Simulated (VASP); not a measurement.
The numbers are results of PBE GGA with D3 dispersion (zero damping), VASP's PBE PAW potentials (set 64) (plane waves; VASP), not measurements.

The input files of a VASP run:

**KPOINTS**
```
Regular mesh
0
Gamma
  13 13 13
```

**POSCAR**
```
TiN
1
    0.0000000000     2.1200000000     2.1200000000
    2.1200000000     0.0000000000     2.1200000000
    2.1200000000     2.1200000000     0.0000000000
Ti N
1 1
Direct
  0.0000000000   0.0000000000   0.0000000000
  0.5000000000   0.5000000000   0.5000000000
```

INCAR:
```
! general
SYSTEM =TiN
PREC   =Accurate
ENCUT  =520
LREAL  =F   ! projection in real space or not
LASPH  =T

! electronic loop
EDIFF  =1E-6   ! SCF stop (eV)
NELM   =100   ! most electronic steps
ALGO   =Normal   ! blocked Davidson
LMAXMIX=4   ! l cut-off of mixed one-centre charges

! smearing
ISMEAR =1
SIGMA  =0.1   ! width (eV)

! functional
GGA    =PE
IVDW   =11

! ions
IBRION =2   ! conjugate gradients
NSW    =60
ISIF   =3   ! ions, shape and volume
EDIFFG =-0.01   ! ionic stop

! output
LWAVE  =F
LCHARG =F
```

POTCAR, in this order: Ti_sv N (PBE.64 set). Program: vasp_std.

What VASP printed:

**OSZICAR**
```
       N       E                     dE             d eps       ncg     rms          rms(c)
DAV:   1     0.143159958710E+03    0.14316E+03   -0.90849E+03  2016   0.171E+03
DAV:   2    -0.116419864068E+02   -0.15480E+03   -0.14860E+03  2148   0.419E+02
DAV:   3    -0.241643510550E+02   -0.12522E+02   -0.12194E+02  2488   0.116E+02
DAV:   4    -0.247877631129E+02   -0.62341E+00   -0.62137E+00  2752   0.247E+01
DAV:   5    -0.248071601000E+02   -0.19397E-01   -0.19395E-01  2692   0.372E+00    0.185E+01
DAV:   6    -0.199531401050E+02    0.48540E+01   -0.31719E+01  2464   0.714E+01    0.667E+00
DAV:   7    -0.196685338881E+02    0.28461E+00   -0.34015E+00  2388   0.236E+01    0.487E+00
DAV:   8    -0.197246214356E+02   -0.56088E-01   -0.10017E+00  2196   0.145E+01    0.341E+00
DAV:   9    -0.196432303678E+02    0.81391E-01   -0.21353E-01  2176   0.714E+00    0.113E+00
DAV:  10    -0.196388526614E+02    0.43777E-02   -0.70259E-02  2188   0.394E+00    0.502E-01
DAV:  11    -0.196375526807E+02    0.13000E-02   -0.65952E-03  2324   0.111E+00    0.143E-01
DAV:  12    -0.196374520366E+02    0.10064E-03   -0.10905E-03  2692   0.529E-01    0.420E-02
DAV:  13    -0.196374400869E+02    0.11950E-04   -0.16898E-04  2580   0.191E-01    0.143E-02
DAV:  14    -0.196374393716E+02    0.71537E-06   -0.73560E-06  2360   0.369E-02
   1 F= -.20319696E+02 E0= -.20319460E+02  d E =-.203197E+02
       N       E                     dE             d eps       ncg     rms          rms(c)
DAV:   1    -0.199104998666E+02   -0.27306E+00   -0.83569E+00  2024   0.467E+01    0.555E+00
DAV:   2    -0.196173684791E+02    0.29313E+00   -0.10178E+00  2096   0.171E+01    0.154E+00
DAV:   3    -0.195829748270E+02    0.34394E-01   -0.19721E-01  2412   0.401E+00    0.483E-01
DAV:   4    -0.195848373593E+02   -0.18625E-02   -0.55155E-02  2180   0.279E+00    0.375E-01
DAV:   5    -0.195892667789E+02   -0.44294E-02   -0.85084E-03  3084   0.951E-01    0.209E-01
DAV:   6    -0.195904964403E+02   -0.12297E-02   -0.13001E-03  2100   0.367E-01    0.244E-01
DAV:   7    -0.195926530196E+02   -0.21566E-02   -0.38988E-03  3056   0.616E-01    0.279E-02
DAV:   8    -0.195926736804E+02   -0.20661E-04   -0.39935E-04  2548   0.152E-01    0.238E-02
DAV:   9    -0.195926771643E+02   -0.34839E-05   -0.14103E-05  2516   0.343E-02    0.230E-02
DAV:  10    -0.195926762870E+02    0.87727E-06   -0.13089E-06  1408   0.125E-02
   2 F= -.20312294E+02 E0= -.20312028E+02  d E =0.740195E-02
       N       E                     dE             d eps       ncg     rms          rms(c)
DAV:   1    -0.197550571307E+02   -0.16238E+00   -0.33090E+00  2024   0.303E+01    0.354E+00
DAV:   2    -0.196393364591E+02    0.11572E+00   -0.49779E-01  2148   0.114E+01    0.973E-01
DAV:   3    -0.196247222206E+02    0.14614E-01   -0.90438E-02  2400   0.279E+00    0.352E-01
DAV:   4    -0.196255244026E+02   -0.80218E-03   -0.25861E-02  2116   0.185E+00    0.226E-01
DAV:   5    -0.196274466308E+02   -0.19222E-02   -0.34937E-03  3124   0.575E-01    0.153E-01
DAV:   6    -0.196277785454E+02   -0.33191E-03   -0.25132E-04  2220   0.130E-01    0.140E-01
DAV:   7    -0.196289376195E+02   -0.11591E-02   -0.19689E-03  2568   0.371E-01    0.351E-02
DAV:   8    -0.196289575443E+02   -0.19925E-04   -0.43007E-04  2564   0.168E-01    0.234E-02
DAV:   9    -0.196289727327E+02   -0.15188E-04   -0.30799E-05  2824   0.395E-02    0.184E-02
DAV:  10    -0.196289733216E+02   -0.58897E-06   -0.76085E-06  2352   0.245E-02
   3 F= -.20325190E+02 E0= -.20324943E+02  d E =-.549387E-02
       N       E                     dE             d eps       ncg     rms          rms(c)
DAV:   1    -0.196284598386E+02    0.51289E-03   -0.24029E-03  2024   0.801E-01    0.977E-02
DAV:   2    -0.196283693367E+02    0.90502E-04   -0.35175E-04  2176   0.306E-01    0.274E-02
DAV:   3    -0.196283579458E+02    0.11391E-04   -0.66041E-05  2348   0.742E-02    0.102E-02
DAV:   4    -0.196283581392E+02   -0.19341E-06   -0.19504E-05  2136   0.518E-02    0.605E-03
DAV:   5    -0.196283598240E+02   -0.16848E-05   -0.26137E-06  2132   0.167E-02    0.345E-03
DAV:   6    -0.196283603033E+02   -0.47927E-06   -0.52651E-07  1016   0.656E-03
   4 F= -.20325206E+02 E0= -.20324958E+02  d E =-.550939E-02
```

**OUTCAR**
```
------------------------ aborting loop because EDIFF is reached ----------------------------------------
 Edisp (eV)   -0.69685
  FORCE on cell =-STRESS in cart. coord.  units (eV):
  Direction    XX          YY          ZZ          XY          YZ          ZX
  --------------------------------------------------------------------------------------
  Total      -0.01531    -0.01531    -0.01531     0.00000     0.00000     0.00000
  in kB      -1.31050    -1.31050    -1.31050     0.00000     0.00000     0.00000
  external pressure =       -1.31 kB  Pullay stress =        0.00 kB
  volume of cell :       18.72
      direct lattice vectors                 reciprocal lattice vectors
    -0.000000000  2.107522756  2.107522756    -0.237245362  0.237245362  0.237245362
     2.107522756 -0.000000000  2.107522756     0.237245362 -0.237245362  0.237245362
     2.107522756  2.107522756 -0.000000000     0.237245362  0.237245362 -0.237245362
 POSITION                                       TOTAL-FORCE (eV/Angst)
 -----------------------------------------------------------------------------------
      4.21505      2.10752      2.10752        -0.000000      0.000000     -0.000000
      2.10752      2.10752      2.10752         0.000000     -0.000000      0.000000
 -----------------------------------------------------------------------------------
    total drift:                                0.000000     -0.000000     -0.000000
  FREE ENERGIE OF THE ION-ELECTRON SYSTEM (eV)
  ---------------------------------------------------
  free  energy   TOTEN  =       -20.3252055396 eV

  energy  without entropy=      -20.3244638968  energy(sigma->0) =      -20.32495833

 reached required accuracy - stopping structural energy minimisation
```
(Selected blocks of OUTCAR.)

**CONTCAR**
```
TiN
   1.00000000000000
    -0.0000000000000000    2.1075227557963516    2.1075227557963516
     2.1075227557963516   -0.0000000000000000    2.1075227557963516
     2.1075227557963516    2.1075227557963516   -0.0000000000000000
  Ti              N
     1     1
Direct
     0.0000000000000000    1.0000000000000000    1.0000000000000000
     0.5000000000000000    0.5000000000000000    0.5000000000000000
```

The compound is TiN in the rock salt structure. This run relaxes it. Symmetry was kept, so distortions that lower it aren't found. The electron count is odd and the run is not spin-polarised, which forces a metal.
